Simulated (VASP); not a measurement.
# Si (a cell with a defect) in VASP: further runs

Runs on Si (a cell with a defect). Level: PBE. Tasks: single point.

Program: VASP 6.6.1. These are calculated values, not measurements. Logs are shortened: lines on timing, memory, paths and dates and some standing lists are left out, and cuts for length are marked.

## Step 1: The cell of the first run

The cell holds a defect, 17 atoms: a = 7.679 Å, b = 7.679 Å, c = 7.679 Å, α = 60.00°, β = 60.00°, γ = 60.00°.

## Step 2: Single point, PBE

Input file INCAR:

```
PREC = Accurate ; ENCUT = 520
EDIFF = 1E-7 ; ISMEAR = 0
SIGMA = 0.02 ; LREAL = Auto
LASPH = T ; NELM = 100
ALGO = Normal ; ISIF = 2
LWAVE = F ; LCHARG = F
GGA = PE ; NBANDS = 48
```

Input file KPOINTS:

```
regular mesh
0
Gamma
  2 2 2
```

Input file POSCAR:

```
Si
1.0
    0.0000000000      5.4300000000      5.4300000000
    5.4300000000      0.0000000000      5.4300000000
    5.4300000000      5.4300000000      0.0000000000
Si
17
Direct
   -0.0058627923      0.0018224033      0.0020962635
    0.1221951351      0.1280485238      0.1279899126
    0.0003540101     -0.0010117573      0.5003792600
    0.1219283347      0.1280142545      0.6220535862
    0.0006019070      0.5003153936     -0.0013507173
    0.1222839118      0.6215377561      0.1280633025
    0.0004244526      0.5002438493      0.5004591777
    0.1249281771      0.6251309106      0.6248894829
    0.5023601393      0.0020296629      0.0024028704
    0.6255443992      0.1239963906      0.1258158012
    0.5019714833      0.0017494230      0.4944180229
    0.6279878208      0.1280324879      0.6222671722
    0.5025404899      0.4925362439      0.0025947104
    0.6282348734      0.6216153037      0.1282191524
    0.4987020310      0.5002934536      0.5006035682
    0.6280472050      0.6214979263      0.6223711100
    0.3755325222      0.8740099540      0.8757774140
```

Potentials or basis: VASP PAW PBE potentials, release 64 (Si).

Started as:

```sh
> cat potpaw_PBE.64/Si/POTCAR > POTCAR
> mpirun -np 1 vasp_std > vasp.out
```

OUTCAR:

```text
PREC = Accurate
   ENCUT = 520
   EDIFF = 1E-7
   ISMEAR = 0
   LREAL = Auto
   LASPH = T
   NELM = 100
   ISIF = 2
   GGA = PE

 ion  position               nearest neighbor table
   1  0.994  0.002  0.002-  10 2.31   4 2.38   2 2.38   6 2.38  17 2.39
   2  0.122  0.128  0.128-   5 2.33   3 2.34   9 2.38   1 2.38  17 2.75
   3  0.000  0.999  0.500-   4 2.33  12 2.33   2 2.34   8 2.34
   4  0.122  0.128  0.622-   7 2.33   3 2.33  11 2.38   1 2.38  17 2.75
   5  0.001  0.500  0.999-   2 2.33   6 2.33  14 2.34   8 2.34
   6  0.122  0.622  0.128-   5 2.33   7 2.34  13 2.38   1 2.38  17 2.75
   7  0.000  0.500  0.500-   4 2.33  16 2.34   6 2.34   8 2.34
   8  0.125  0.625  0.625-   5 2.34  15 2.34   7 2.34   3 2.34
   9  0.502  0.002  0.002-  10 2.31  12 2.38   2 2.38  14 2.39  17 2.39
  10  0.626  0.124  0.126-  13 2.31   9 2.31   1 2.31  11 2.31
  11  0.502  0.002  0.494-  10 2.31   4 2.38  12 2.38  16 2.38  17 2.39
  12  0.628  0.128  0.622-  15 2.33   3 2.33   9 2.38  11 2.38  17 2.75
  13  0.503  0.493  0.003-  10 2.31  16 2.38   6 2.38  14 2.39  17 2.39
  14  0.628  0.622  0.128-   5 2.34  15 2.34  13 2.39   9 2.39  17 2.74
  15  0.499  0.500  0.501-  12 2.33  16 2.33  14 2.34   8 2.34
  16  0.628  0.621  0.622-  15 2.33   7 2.34  13 2.38  11 2.38  17 2.75
  17  0.376  0.874  0.876-  11 2.39   1 2.39   9 2.39  13 2.39  14 2.74   6 2.75  16 2.75   2 2.75
                            12 2.75   4 2.75

  LATTYP: Found a face centered cubic cell.
 ALAT       =    10.8600000000

  Lattice vectors:

 A1 = (   0.0000000000,   5.4300000000,   5.4300000000)
 A2 = (   5.4300000000,   0.0000000000,   5.4300000000)
 A3 = (   5.4300000000,   5.4300000000,   0.0000000000)

Analysis of symmetry for initial positions (statically):
=====================================================================
 Subroutine PRICEL returns:
 Original cell was already a primitive cell.

 Routine SETGRP: Setting up the symmetry group for a
 face centered cubic supercell.

 Subroutine GETGRP returns: Found  1 space group operations
 (whereof  1 operations were pure point group operations)
 out of a pool of 48 trial point group operations.

The static configuration has the point symmetry C_1 .

Analysis of symmetry for dynamics (positions and initial velocities):
=====================================================================
 Subroutine PRICEL returns:
 Original cell was already a primitive cell.

 Routine SETGRP: Setting up the symmetry group for a
 face centered cubic supercell.

 Subroutine GETGRP returns: Found  1 space group operations
 (whereof  1 operations were pure point group operations)
 out of a pool of 48 trial point group operations.

The dynamic configuration has the point symmetry C_1 .

 Subroutine INISYM returns: Found  1 space group operations
 (whereof  1 operations are pure point group operations),
 and found     1 'primitive' translations

----------------------------------------------------------------------------------------

                                     Primitive cell

  volume of cell :     320.2060

  direct lattice vectors                    reciprocal lattice vectors
     0.000000000  5.430000000  5.430000000    -0.092081031  0.092081031  0.092081031
     5.430000000  0.000000000  5.430000000     0.092081031 -0.092081031  0.092081031
     5.430000000  5.430000000  0.000000000     0.092081031  0.092081031 -0.092081031

  length of vectors
     7.679179644  7.679179644  7.679179644     0.159489025  0.159489025  0.159489025

  position of ions in fractional coordinates (direct lattice)
     0.994137208  0.001822403  0.002096264
     0.122195135  0.128048524  0.127989913
     0.000354010  0.998988243  0.500379260
     0.121928335  0.128014255  0.622053586
     0.000601907  0.500315394  0.998649283
     0.122283912  0.621537756  0.128063303
[... 9 lines left out ...]
     0.628047205  0.621497926  0.622371110
     0.375532522  0.874009954  0.875777414

  ion indices of the primitive-cell ions
   primitive index   ion index
                 1           1
                 2           2
                 3           3
                 4           4
                 5           5
                 6           6
[... 9 lines left out ...]
                16          16
                17          17

----------------------------------------------------------------------------------------

 KPOINTS: regular mesh

Automatic generation of k-mesh.
 Grid dimensions read from file:
 generate k-points for:    2    2    2

 Generating k-lattice:

  Cartesian coordinates                     Fractional coordinates (reciprocal lattice)
    -0.046040516  0.046040516  0.046040516     0.500000000  0.000000000  0.000000000
     0.046040516 -0.046040516  0.046040516     0.000000000  0.500000000  0.000000000
     0.046040516  0.046040516 -0.046040516     0.000000000  0.000000000  0.500000000

  Length of vectors
     0.079744512  0.079744512  0.079744512

  Shift w.r.t. Gamma in fractional coordinates (k-lattice)
     0.000000000  0.000000000  0.000000000

 Subroutine IBZKPT returns following result:
 ===========================================

 Found      8 irreducible k-points:

 Following reciprocal coordinates:
            Coordinates               Weight
  0.000000  0.000000  0.000000      1.000000
  0.500000  0.000000  0.000000      1.000000
  0.000000  0.500000  0.000000      1.000000
  0.000000  0.000000  0.500000      1.000000
  0.500000  0.500000  0.500000      1.000000
  0.500000  0.500000  0.000000      1.000000
  0.000000  0.500000  0.500000      1.000000
  0.500000  0.000000  0.500000      1.000000
   k-points           NKPTS =      8   k-points in BZ     NKDIM =      8   number of bands    NBANDS=     48
   number of dos      NEDOS =    301   number of ions     NIONS =     17
   total plane-waves  NPLWV = 216000
   dimension x,y,z NGX =    60 NGY =   60 NGZ =   60
   dimension x,y,z NGXF=   120 NGYF=  120 NGZF=  120
   ions per type =              17
   NGX,Y,Z   is equivalent  to a cutoff of  12.99, 12.99, 12.99 a.u.
   NGXF,Y,Z  is equivalent  to a cutoff of  25.98, 25.98, 25.98 a.u.
 SYSTEM =  unknown system
   PREC   = accura    normal or accurate (medium, high low for compatibility)
   ISTART =      0    job   : 0-new  1-cont  2-samecut
   ICHARG =      2    charge: 1-file 2-atom 10-const
   ISPIN  =      1    spin polarized calculation?
   LNONCOLLINEAR =      F non collinear calculations
   LSORBIT =      F    spin-orbit coupling
   LASPH  =      T    aspherical Exc in radial PAW
   ENCUT  =  520.0 eV  38.22 Ry    6.18 a.u.  14.28 14.28 14.28*2*pi/ulx,y,z
   NELM   =    100;   NELMIN=  2; NELMDL= -5     # of ELM steps
   EDIFF  = 0.1E-06   stopping-criterion for ELM
   LREAL  =      T    real-space projection
   EDIFFG = 0.1E-05   stopping-criterion for IOM
   NSW    =      0    number of steps for IOM
   IBRION =     -1    ionic relax: 0-MD 1-quasi-New 2-CG
   NFREE  =      0    steps in history (QN), initial steepest desc. (CG)
   ISIF   =      2    stress and relaxation
   ISYM   =      2    0-nonsym 1-usesym 2-fastsym
   POTIM  = 0.5000    time-step for ionic-motion
   TEBEG  =    0.0;   TEEND  =   0.0 temperature during run
   PSTRESS=    0.0 pullay stress
   NELECT =      68.0000    total number of electrons
   NUPDOWN=      -1.0000    fix difference up-down
   EMIN   =  10.00;   EMAX   =-10.00  energy-range for DOS
   EFERMI =   0.00;   METHOD = LEGACY
   ISMEAR =     0;   SIGMA  =   0.02  broadening in eV -4-tet -1-fermi 0-gaus
   EFERMI_NEDOS =   21; number of points for ismear=-14 and -15
   IALGO  =     38    algorithm
   IMIX   =      4    mixing-type and parameters
     AMIX     =   0.40;   BMIX     =  1.00
     AMIX_MAG =   1.60;   BMIX_MAG =  1.00
  volume/ion in A,a.u.               =      18.84       127.11
  Fermi-wavevector in a.u.,A,eV,Ry     =   0.976715  1.845724 12.979587  0.953973
  Thomas-Fermi vector in A             =   2.107356
   LORBIT       =      0    0 simple, 1 ext, 2 COOP (PROOUT), +10 PAW based schemes
   GGA     = PE    functional components
   LHFCALC =     F    Hartree Fock is set to
   AEXX    =    0.0000 exact exchange contribution
   IVDW    =     0    specifies the selected vdW correction
   LEPSILON=     F    determine dielectric tensor
   LRPA    =     F    only Hartree local field effects (RPA)
 non-spin polarized calculation
 Gauss-broadening in eV      SIGMA  =   0.02
  energy-cutoff  :      520.00
  volume of cell :      320.21
 maximum number of plane-waves:      8646
 NGX is ok and might be reduce to    60
   NGX = 29   NGY = 29   NGZ = 29

 number of electron      68.0000001 magnetization

 Free energy of the ion-electron system (eV)
  ---------------------------------------------------
  ext. energy  EPLUGINS =         0.00000000
  ---------------------------------------------------
  free energy    TOTEN  =       -87.99007295 eV

  energy without entropy =      -87.98621643  energy(sigma->0) =      -87.98814469

 E-fermi :   6.9198     XC(G=0):  -9.6743

 val. band max:        6.6778669035   @ k =   0.0000   0.0000   0.0000
 cond. band min:       6.9258431852   @ k =   0.5000   0.0000   0.5000
 fundamental gap:      0.2479762817
 Fermi energy:         6.9198428370

 k-point     1 :       0.0000    0.0000    0.0000
  band No.  band energies     occupation
      1      -6.3178      2.00000
      2      -3.7722      2.00000
      3      -3.6286      2.00000
      4      -3.6273      2.00000
      5      -3.6270      2.00000
      6      -2.8072      2.00000
[... 38 lines left out ...]
     45       8.1221      0.00000
     46       9.0619      0.00000

 k-point     2 :       0.5000    0.0000    0.0000
  band No.  band energies     occupation
      1      -5.9160      2.00000
      2      -4.9544      2.00000
      3      -3.5706      2.00000
      4      -3.4277      2.00000
      5      -3.4244      2.00000
      6      -2.9558      2.00000
[... 38 lines left out ...]
     45       9.8144      0.00000
     46       9.9589      0.00000

 k-point     3 :       0.0000    0.5000    0.0000
  band No.  band energies     occupation
      1      -5.9152      2.00000
      2      -4.9563      2.00000
      3      -3.5713      2.00000
      4      -3.4256      2.00000
      5      -3.4243      2.00000
      6      -2.9553      2.00000
[... 38 lines left out ...]
     45       9.8131      0.00000
     46       9.9554      0.00000

 k-point     4 :       0.0000    0.0000    0.5000
  band No.  band energies     occupation
      1      -5.9161      2.00000
      2      -4.9541      2.00000
      3      -3.5705      2.00000
      4      -3.4277      2.00000
      5      -3.4247      2.00000
      6      -2.9559      2.00000
[... 38 lines left out ...]
     45       9.8144      0.00000
     46       9.9594      0.00000

 k-point     5 :       0.5000    0.5000    0.5000
  band No.  band energies     occupation
      1      -5.9156      2.00000
      2      -4.9554      2.00000
      3      -3.5709      2.00000
      4      -3.4268      2.00000
      5      -3.4241      2.00000
      6      -2.9555      2.00000
[... 38 lines left out ...]
     45       9.8136      0.00000
     46       9.9569      0.00000

 k-point     6 :       0.5000    0.5000    0.0000
  band No.  band energies     occupation
      1      -5.7822      2.00000
      2      -4.7235      2.00000
      3      -3.9907      2.00000
      4      -3.8775      2.00000
      5      -3.8770      2.00000
      6      -3.6272      2.00000
[... 38 lines left out ...]
     45      10.1234      0.00000
     46      10.1255      0.00000

 k-point     7 :       0.0000    0.5000    0.5000
  band No.  band energies     occupation
      1      -5.7822      2.00000
      2      -4.7235      2.00000
      3      -3.9907      2.00000
      4      -3.8775      2.00000
      5      -3.8770      2.00000
      6      -3.6272      2.00000
[... 38 lines left out ...]
     45      10.1240      0.00000
     46      10.1250      0.00000

 k-point     8 :       0.5000    0.0000    0.5000
  band No.  band energies     occupation
      1      -5.7822      2.00000
      2      -4.7234      2.00000
      3      -3.9906      2.00000
      4      -3.8780      2.00000
      5      -3.8769      2.00000
      6      -3.6272      2.00000
[... 38 lines left out ...]
     45      10.1215      0.00000
     46      10.1275      0.00000
 [bands above 46 left out]

------------------------ aborting loop because EDIFF is reached ----------------------------------------

  FORCE on cell =-STRESS in cart. coord.  units (eV):
  Direction    XX          YY          ZZ          XY          YZ          ZX
  --------------------------------------------------------------------------------------
  -------------------------------------------------------------------------------------
  Total       10.6859704     10.6747507     10.6855078      0.0016331      0.0018856     -0.0080556
  in kB       53.4681385     53.4120000     53.4658240      0.0081714      0.0094345     -0.0403068
  external PRESSURE =      53.4486542 kB  Pullay stress =       0.0000000 kB

 VOLUME and BASIS-vectors are now :
 -----------------------------------------------------------------------------
  energy-cutoff  :      520.00
  volume of cell :      320.21
      direct lattice vectors                 reciprocal lattice vectors
     0.000000000  5.430000000  5.430000000    -0.092081031  0.092081031  0.092081031
     5.430000000  0.000000000  5.430000000     0.092081031 -0.092081031  0.092081031
     5.430000000  5.430000000  0.000000000     0.092081031  0.092081031 -0.092081031

 POSITION                                       TOTAL-FORCE (eV/Angst)
 -----------------------------------------------------------------------------------
      0.02128      5.40955      5.40806         0.003733     -0.000734     -0.006988
      1.39029      1.35850      1.35882        -0.012383      0.003618     -0.006161
      8.14157      2.71898      5.42643        -0.014079      0.007929     -0.012792
      4.07287      4.03982      1.35719        -0.002143      0.020366     -0.001404
      8.13938      5.42593      2.71998        -0.005492     -0.010936      0.008279
      4.07033      1.35939      4.03895         0.005631      0.000959      0.010804
[... 9 lines left out ...]
      6.75421      6.78977      6.78503         0.011420     -0.000232      0.004937
      9.50135      6.79461      6.78502         0.000845      0.000895      0.000335
 -----------------------------------------------------------------------------------
    total drift:                                0.001340     -0.010859      0.003146

  FREE ENERGIE OF THE ION-ELECTRON SYSTEM (eV)
  ---------------------------------------------------
  free  energy   TOTEN  =       -87.9900729452 eV

  energy  without entropy=      -87.9862164266  energy(sigma->0) =      -87.98814469
```

Run time: 8.1 min. Hardware: 1 thread of Intel Xeon 8259CL, shared host; peak memory 0.47 GiB.

What came out:

```yaml
Free_energy: -87.9901 eV
Pressure: 5.3 GPa
Largest_force: 0.021 eV/Å
Band_gap_on_the_k_mesh: zero (bands 34 and 35 overlap by 0.25 eV)
```

Forces on the atoms (eV/Å):
```
Si   0.004 -0.001 -0.007
Si  -0.012  0.004 -0.006
Si  -0.014  0.008 -0.013
Si  -0.002  0.020 -0.001
Si  -0.005 -0.011  0.008
Si   0.006  0.001  0.011
Si   0.012  0.005  0.014
Si   0.000  0.000  0.000
Si  -0.006  0.003 -0.007
Si   0.000 -0.003  0.001
Si  -0.009 -0.002  0.005
Si  -0.006  0.002 -0.014
Si   0.010 -0.004  0.009
Si   0.002 -0.012  0.000
Si   0.009 -0.012 -0.006
Si   0.011  0.000  0.005
Si   0.001  0.001  0.000
```

Caveat: the k points lie up to 0.50 Å⁻¹ apart.

## Step 3: Single point, PBE

Input file INCAR:

```
PREC = Accurate ; ENCUT = 520
EDIFF = 1E-6 ; ISMEAR = 0
SIGMA = 0.02 ; LREAL = Auto
LASPH = True ; NELM = 60
ALGO = Normal ; ISIF = 2
LWAVE = False ; LCHARG = False
GGA = PE ; NBANDS = 48
```

Input file KPOINTS:

```
Automatic mesh
0
Gamma
  2 2 2
```

Input file POSCAR:

```
Si
1.0
    0.0000000000      5.4300000000      5.4300000000
    5.4300000000      0.0000000000      5.4300000000
    5.4300000000      5.4300000000      0.0000000000
Si
17
Direct
    0.0001378453     -0.0002234807      0.0001142726
    0.1246004604      0.1247028545      0.1246032228
    0.0026022099      0.0036561694      0.4968970534
    0.1245260589      0.1246625230      0.6262459484
    0.0030462247      0.4969101289      0.0031005525
    0.1247037753      0.6258794659      0.1247046961
    0.0028512891      0.4969023020      0.4969837017
    0.1304973297      0.6233398711      0.6230339779
    0.4968954880      0.0036350829      0.0026361878
    0.6262709024      0.1246552486      0.1245184162
    0.4967998158      0.0035244936      0.4967900552
    0.6222820442      0.1329888582      0.6222999079
    0.4969885820      0.4968985267      0.0028779006
    0.6229761510      0.6232986188      0.1306380295
    0.4991676796      0.5014273481      0.4992964088
    0.6227010129      0.6230527624      0.6227175875
    0.7491987109      0.7513946593      0.7493193370
```

Potentials or basis: VASP PAW PBE potentials, release 64 (Si).

Started as:

```sh
> cat potpaw_PBE.64/Si/POTCAR > POTCAR
> mpirun -np 1 vasp_std > vasp.out
```

Run time: 7.2 min. Hardware: 1 thread of Intel Xeon 8259CL, shared host; peak memory 0.47 GiB.

The run converged. Its results:

* Free energy: -87.9899 eV
* Pressure: 5.3 GPa
* Largest force: 0.028 eV/Å
* Band gap on the k mesh: zero (bands 34 and 35 overlap by 0.25 eV)

Forces on the atoms (eV/Å):
```
Si   0.001 -0.002  0.001
Si  -0.014 -0.010 -0.014
Si  -0.004  0.003 -0.016
Si   0.011  0.012 -0.013
Si   0.001 -0.024  0.001
Si   0.015 -0.013  0.015
Si   0.019 -0.001  0.002
Si  -0.007  0.007  0.012
Si  -0.016  0.002 -0.004
Si  -0.012  0.012  0.011
Si  -0.002  0.017 -0.002
Si  -0.017  0.014 -0.017
Si   0.002 -0.002  0.018
Si   0.010  0.005 -0.005
Si   0.004 -0.008  0.004
Si   0.004 -0.004  0.004
Si   0.003 -0.007  0.002
```

Levels at points of the mesh, in eV from the Fermi level:
| k point | band 32 | band 33 | band 34 | band 35 | band 36 | band 37 |
| --- | --- | --- | --- | --- | --- | --- |
| (0.00, 0.00, 0.00) | -0.83 | -0.83 | -0.25 | -0.25 | -0.24 | 0.08 |
| (0.50, 0.00, 0.00) | -1.44 | -1.44 | -0.36 | 0.52 | 0.53 | 0.89 |
| (0.00, 0.50, 0.00) | -1.44 | -1.44 | -0.35 | 0.53 | 0.53 | 0.88 |
| (0.00, 0.00, 0.50) | -1.44 | -1.44 | -0.36 | 0.52 | 0.53 | 0.89 |
| (0.50, 0.50, 0.50) | -1.44 | -1.44 | -0.35 | 0.52 | 0.54 | 0.89 |
| (0.50, 0.50, 0.00) | -1.90 | -1.00 | 0.01 | 0.71 | 1.01 | 1.02 |
| (0.00, 0.50, 0.50) | -1.90 | -1.00 | 0.01 | 0.71 | 1.01 | 1.02 |
| (0.50, 0.00, 0.50) | -1.90 | -1.00 | 0.01 | 0.71 | 1.01 | 1.02 |

Caveat: the k points lie up to 0.50 Å⁻¹ apart.

[end of part 1 of 2]
